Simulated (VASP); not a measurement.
All values below come from PBEsol GGA, VASP's PBE PAW potentials (set 64) (plane waves; VASP).

The input files of a VASP run:

### POSCAR
```
GdSi3Ir
1.0
 -2.1014330000   2.1014330000   4.9031820000
  2.1014330000  -2.1014330000   4.9031820000
  2.1014330000   2.1014330000  -4.9031820000
Gd Si Ir
1 3 1
Cartesian
  0.0000000000  -0.0000000000   0.0064722002
 -0.0000000000   0.0000000000   5.7349577945
  2.1014330000   0.0000000000   2.3039071582
 -0.0000000000   2.1014330000   2.3039071582
 -0.0000000000   0.0000000000   3.3944728986
```

**INCAR**
```
# general
SYSTEM   =  GdSi3Ir
PREC     =  Accurate
ENCUT    =  300
LREAL    =  .False.
LASPH    =  .True.

# electronic loop
EDIFF    =  1E-6
NELM     =  100
ALGO     =  Normal
LMAXMIX  =  6

# smearing
ISMEAR   =  -1
SIGMA    =  0.1

# functional
GGA      =  PS

# spin
ISPIN    =  2

# ions
IBRION   =  2
NSW      =  50
ISIF     =  3
EDIFFG   =  -0.01

# output
LWAVE    =  .False.
LCHARG   =  .False.
LORBIT   =  11
```

KPOINTS:
```
Automatic mesh
0
Gamma
7 7 7
0 0 0
```

POTCAR, in this order: Gd Si Ir (PBE.64 set). Program: vasp_std. The INCAR's line for the spin-polarised start is left out here.

What VASP printed:

OSZICAR:
```
...
DAV:  15    -0.434501518901E+02    0.13465E-03   -0.36590E-04  7136   0.260E-01    0.521E+00
DAV:  16    -0.434500443766E+02    0.10751E-03   -0.94171E-05  8236   0.170E-01    0.542E+00
DAV:  17    -0.434500558096E+02   -0.11433E-04   -0.30939E-05  6495   0.351E-02    0.553E+00
DAV:  18    -0.434501223474E+02   -0.66538E-04   -0.15655E-05  5075   0.112E-01    0.574E+00
DAV:  19    -0.434502342515E+02   -0.11190E-03   -0.41001E-05  6299   0.174E-01    0.614E+00
DAV:  20    -0.434502589153E+02   -0.24664E-04   -0.96702E-06  6652   0.321E-02    0.627E+00
DAV:  21    -0.434499638275E+02    0.29509E-03   -0.30062E-04  4887   0.488E-01    0.459E+00
DAV:  22    -0.434499230648E+02    0.40763E-04   -0.91357E-05  7069   0.230E-01    0.324E+00
DAV:  23    -0.434498952991E+02    0.27766E-04   -0.78464E-05  6326   0.255E-01    0.203E+00
DAV:  24    -0.434498672730E+02    0.28026E-04   -0.67345E-05  7254   0.192E-01    0.106E+00
DAV:  25    -0.434498645394E+02    0.27336E-05   -0.29309E-05  7763   0.784E-02    0.424E-01
DAV:  26    -0.434498541495E+02    0.10390E-04   -0.16463E-05  5757   0.111E-01    0.193E-01
DAV:  27    -0.434498532341E+02    0.91535E-06   -0.11748E-05  6535   0.331E-02    0.864E-02
DAV:  28    -0.434498531801E+02    0.54098E-07   -0.19380E-06  3618   0.232E-02
   3 F= -.43449853E+02 E0= -.43421137E+02  d E =-.194065E-01  mag=     6.8548
       N       E                     dE             d eps       ncg     rms          rms(c)
DAV:   1    -0.434500013788E+02   -0.14814E-03   -0.12705E-03  5854   0.654E-01    0.481E-01
DAV:   2    -0.434500742151E+02   -0.72836E-04   -0.21822E-03  5263   0.128E+00    0.751E-01
DAV:   3    -0.434498513155E+02    0.22290E-03   -0.63646E-04  5333   0.738E-01    0.608E-02
DAV:   4    -0.434498539245E+02   -0.26091E-05   -0.38887E-05  6509   0.443E-02    0.586E-02
DAV:   5    -0.434498543586E+02   -0.43406E-06   -0.83002E-06  5862   0.657E-02
   4 F= -.43449854E+02 E0= -.43421105E+02  d E =-.194077E-01  mag=     6.8552
       N       E                     dE             d eps       ncg     rms          rms(c)
DAV:   1    -0.434498818047E+02   -0.27880E-04   -0.11687E-01  5368   0.443E+00    0.134E+00
DAV:   2    -0.434514108220E+02   -0.15290E-02   -0.23405E-02  6823   0.266E+00    0.211E+00
DAV:   3    -0.434510038977E+02    0.40692E-03   -0.30213E-03  6824   0.126E+00    0.348E-01
DAV:   4    -0.434509797485E+02    0.24149E-04   -0.51821E-04  7092   0.307E-01    0.465E-01
DAV:   5    -0.434509632184E+02    0.16530E-04   -0.10591E-04  7389   0.775E-02    0.378E-01
DAV:   6    -0.434509380580E+02    0.25160E-04   -0.29741E-05  7760   0.138E-01    0.227E-01
DAV:   7    -0.434509215166E+02    0.16541E-04   -0.27731E-05  6869   0.117E-01    0.993E-02
DAV:   8    -0.434509206011E+02    0.91547E-06   -0.15632E-05  7010   0.491E-02    0.443E-02
DAV:   9    -0.434509213522E+02   -0.75113E-06   -0.57550E-06  6061   0.158E-02
   5 F= -.43450921E+02 E0= -.43422436E+02  d E =-.106699E-02  mag=     6.8574
       N       E                     dE             d eps       ncg     rms          rms(c)
DAV:   1    -0.434508314499E+02    0.89151E-04   -0.24979E-02  5408   0.205E+00    0.671E-01
DAV:   2    -0.434511638393E+02   -0.33239E-03   -0.50991E-03  6848   0.128E+00    0.102E+00
DAV:   3    -0.434510624675E+02    0.10137E-03   -0.68726E-04  6761   0.621E-01    0.152E-01
DAV:   4    -0.434510569024E+02    0.55651E-05   -0.12072E-04  6866   0.130E-01    0.195E-01
DAV:   5    -0.434510535219E+02    0.33805E-05   -0.19542E-05  7578   0.383E-02    0.172E-01
DAV:   6    -0.434510494407E+02    0.40811E-05   -0.50697E-06  5479   0.506E-02    0.932E-02
DAV:   7    -0.434510452403E+02    0.42004E-05   -0.63118E-06  5419   0.629E-02    0.289E-02
DAV:   8    -0.434510450123E+02    0.22803E-06   -0.36777E-06  5160   0.316E-02
   6 F= -.43451045E+02 E0= -.43422672E+02  d E =-.119065E-02  mag=     6.8584
       N       E                     dE             d eps       ncg     rms          rms(c)
DAV:   1    -0.434513242294E+02   -0.27899E-03   -0.16919E-02  5557   0.337E+00    0.658E-01
DAV:   2    -0.434513818912E+02   -0.57662E-04   -0.55040E-03  6534   0.169E+00    0.959E-01
DAV:   3    -0.434511522552E+02    0.22964E-03   -0.10350E-03  6702   0.787E-01    0.134E-01
DAV:   4    -0.434511044854E+02    0.47770E-04   -0.17985E-04  7071   0.184E-01    0.686E-02
DAV:   5    -0.434510846659E+02    0.19820E-04   -0.71409E-05  7613   0.185E-01    0.136E-01
DAV:   6    -0.434510829836E+02    0.16823E-05   -0.24116E-05  7172   0.427E-02    0.105E-01
DAV:   7    -0.434510796094E+02    0.33742E-05   -0.13406E-06  3722   0.302E-02    0.731E-02
DAV:   8    -0.434510765612E+02    0.30482E-05   -0.43130E-06  5896   0.486E-02    0.356E-02
DAV:   9    -0.434510760467E+02    0.51451E-06   -0.22856E-06  4159   0.397E-02
   7 F= -.43451076E+02 E0= -.43422717E+02  d E =-.310344E-04  mag=     6.8583
       N       E                     dE             d eps       ncg     rms          rms(c)
DAV:   1    -0.434511322827E+02   -0.55721E-04   -0.35639E-03  5556   0.155E+00    0.301E-01
DAV:   2    -0.434511454795E+02   -0.13197E-04   -0.11401E-03  6552   0.756E-01    0.444E-01
DAV:   3    -0.434510984135E+02    0.47066E-04   -0.21836E-04  6736   0.359E-01    0.621E-02
DAV:   4    -0.434510885199E+02    0.98936E-05   -0.36176E-05  6815   0.797E-02    0.368E-02
DAV:   5    -0.434510844354E+02    0.40846E-05   -0.11663E-05  7458   0.736E-02    0.529E-02
DAV:   6    -0.434510834754E+02    0.95995E-06   -0.30833E-06  4839   0.270E-02
   8 F= -.43451083E+02 E0= -.43422705E+02  d E =-.384631E-04  mag=     6.8585
       N       E                     dE             d eps       ncg     rms          rms(c)
DAV:   1    -0.434510896773E+02   -0.52420E-05   -0.55252E-04  7434   0.440E-01    0.175E-01
DAV:   2    -0.434511108487E+02   -0.21171E-04   -0.31733E-04  6293   0.397E-01    0.296E-01
DAV:   3    -0.434510956475E+02    0.15201E-04   -0.61525E-05  6130   0.204E-01    0.491E-02
DAV:   4    -0.434510962357E+02   -0.58820E-06   -0.10106E-05  6242   0.234E-02    0.464E-02
DAV:   5    -0.434510963141E+02   -0.78348E-07   -0.58771E-07  2961   0.168E-02
   9 F= -.43451096E+02 E0= -.43422723E+02  d E =-.128387E-04  mag=     6.8584
       N       E                     dE             d eps       ncg     rms          rms(c)
DAV:   1    -0.434510724833E+02    0.23752E-04   -0.49820E-03  7424   0.131E+00    0.577E-01
DAV:   2    -0.434512418756E+02   -0.16939E-03   -0.29053E-03  6321   0.125E+00    0.914E-01
DAV:   3    -0.434510826319E+02    0.15924E-03   -0.62142E-04  6110   0.668E-01    0.116E-01
DAV:   4    -0.434510886176E+02   -0.59857E-05   -0.10096E-04  6559   0.883E-02    0.169E-01
DAV:   5    -0.434510899662E+02   -0.13486E-05   -0.10873E-05  7188   0.514E-02    0.177E-01
DAV:   6    -0.434510890123E+02    0.95392E-06   -0.23909E-06  3972   0.233E-02
  10 F= -.43451089E+02 E0= -.43422713E+02  d E =-.553684E-05  mag=     6.8580
       N       E                     dE             d eps       ncg     rms          rms(c)
DAV:   1    -0.434510921098E+02   -0.21436E-05   -0.15318E-03  7334   0.705E-01    0.401E-01
DAV:   2    -0.434511564334E+02   -0.64324E-04   -0.10097E-03  6162   0.744E-01    0.531E-01
DAV:   3    -0.434510988529E+02    0.57580E-04   -0.24813E-04  5794   0.435E-01    0.323E-02
DAV:   4    -0.434511011536E+02   -0.23007E-05   -0.35997E-05  6419   0.476E-02    0.226E-02
DAV:   5    -0.434511008888E+02    0.26482E-06   -0.47668E-06  5331   0.496E-02
  11 F= -.43451101E+02 E0= -.43422787E+02  d E =-.174134E-04  mag=     6.8581
       N       E                     dE             d eps       ncg     rms          rms(c)
DAV:   1    -0.434511012840E+02   -0.13042E-06   -0.97904E-05  7405   0.185E-01    0.548E-02
DAV:   2    -0.434511032422E+02   -0.19581E-05   -0.45640E-05  6750   0.148E-01    0.116E-01
DAV:   3    -0.434511011928E+02    0.20494E-05   -0.62706E-06  5416   0.624E-02    0.361E-02
DAV:   4    -0.434511011059E+02    0.86844E-07   -0.14140E-06  3606   0.110E-02
  12 F= -.43451101E+02 E0= -.43422776E+02  d E =-.176305E-04  mag=     6.8581
```

File OUTCAR:
```
------------------------ aborting loop because EDIFF is reached ----------------------------------------
  FORCE on cell =-STRESS in cart. coord.  units (eV):
  Direction    XX          YY          ZZ          XY          YZ          ZX
  --------------------------------------------------------------------------------------
  Total        0.0109140      0.0109140      0.0466046      0.0000000      0.0000000      0.0000000
  in kB        0.2067464      0.2067464      0.8828390      0.0000000      0.0000000      0.0000000
  external PRESSURE =       0.4321106 kB  Pullay stress =       0.0000000 kB
  volume of cell :       84.58
      direct lattice vectors                 reciprocal lattice vectors
    -2.082819879  2.082819879  4.874104615     0.000000000  0.240059165  0.102582944
     2.082819879 -2.082819879  4.874104615     0.240059165  0.000000000  0.102582944
     2.082819879  2.082819879 -4.874104615     0.240059165  0.240059165  0.000000000
 POSITION                                       TOTAL-FORCE (eV/Angst)
 -----------------------------------------------------------------------------------
      0.00000      0.00000      0.01171        -0.000000     -0.000000      0.007272
      0.00000      0.00000      5.70100         0.000000      0.000000      0.001412
      2.08282      0.00000      2.28434         0.000000      0.000000     -0.004252
      0.00000      2.08282      2.28434         0.000000      0.000000     -0.004252
      0.00000      0.00000      3.38082         0.000000      0.000000     -0.000180
 -----------------------------------------------------------------------------------
    total drift:                               -0.000001     -0.000001      0.000284
  FREE ENERGIE OF THE ION-ELECTRON SYSTEM (eV)
  ---------------------------------------------------
  free  energy   TOTEN  =       -43.4511011059 eV

  energy  without entropy=      -43.3944506064  energy(sigma->0) =      -43.42277586

 total charge

# of ion       s       p       d       f       tot
--------------------------------------------------
    1        2.016   5.572   0.528   7.070  15.186
    2        0.766   0.911   0.000   0.000   1.677
    3        0.767   0.856   0.000   0.000   1.623
    4        0.767   0.856   0.000   0.000   1.623
    5        0.743   0.818   7.294   0.000   8.854
--------------------------------------------------
tot          5.058   9.012   7.823   7.070  28.963

 magnetization (x)

# of ion       s       p       d       f       tot
--------------------------------------------------
    1       -0.005  -0.062   0.072   6.730   6.735
    2       -0.002  -0.010   0.000   0.000  -0.013
    3       -0.004  -0.010   0.000   0.000  -0.014
    4       -0.004  -0.010   0.000   0.000  -0.014
    5       -0.004  -0.011  -0.010   0.000  -0.025
--------------------------------------------------
tot         -0.019  -0.105   0.063   6.730   6.669

 reached required accuracy - stopping structural energy minimisation
```
(Selected blocks of OUTCAR.)

### CONTCAR
```
GdSi3Ir
   1.00000000000000
    -2.0828198790435049    2.0828198790435049    4.8741046154567851
     2.0828198790435049   -2.0828198790435049    4.8741046154567851
     2.0828198790435049    2.0828198790435049   -4.8741046154567851
  Gd              Si              Ir
     1     3     1
Direct
     0.0012013689459661    0.0012013689459661    0.0000000000000000
     0.5848255477868919    0.5848255477868919    0.0000000000000000
     0.2343341760520535    0.7343341760520535    0.5000000000000000
     0.7343341760520535    0.2343341760520535    0.5000000000000000
     0.3468147311630438    0.3468147311630438    0.0000000000000000
```

At this cut-off the stress carries a Pulay error, which pulls relaxed volumes low. Energy and stress use the plane-wave basis of the starting cell. The run has a spin-polarised start.

The structure comes from a computed database's GdSi3Ir entry (I4mm); how it stands against other phases isn't given here. This run relaxes it. Symmetry was kept, so distortions that lower it aren't found. The k-mesh is coarse (spacing up to 0.30 per Å, 2π included), so the numbers may not be converged in it. The run is one of a series of settings (EDIFFG = -0.01, IBRION = 2, ISIF = 3, NSW = 50 against the base run), some of them coarse on purpose.
